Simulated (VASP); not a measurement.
A 63-atom supercell of GaAs (zinc blende) holds As vacancy in charge state +0. It is relaxed twice, with the total moment held at 1 and at 3 μB. These are PBE GGA, VASP's PBE PAW potentials (set 64) (plane waves; VASP) values and carry that method's errors. Numerical set-up: PREC = Normal, LREAL = Auto, ISYM = 0, EDIFF = 1E-5, 400 eV cut-off, 1×1×1 Γ-centred mesh, Gaussian smearing of 0.050 eV, potentials Ga As.

The supercell is sampled at Γ alone, which is coarse: total energies, pressure and levels can be off, energies of defects by several tenths of an eV.

Q: Which spin state lies lower, and by how much?

A: The state with 1 μB lies lower, by 0.96 eV.

The cell is a supercell with a defect, built from GaAs (zinc blende).
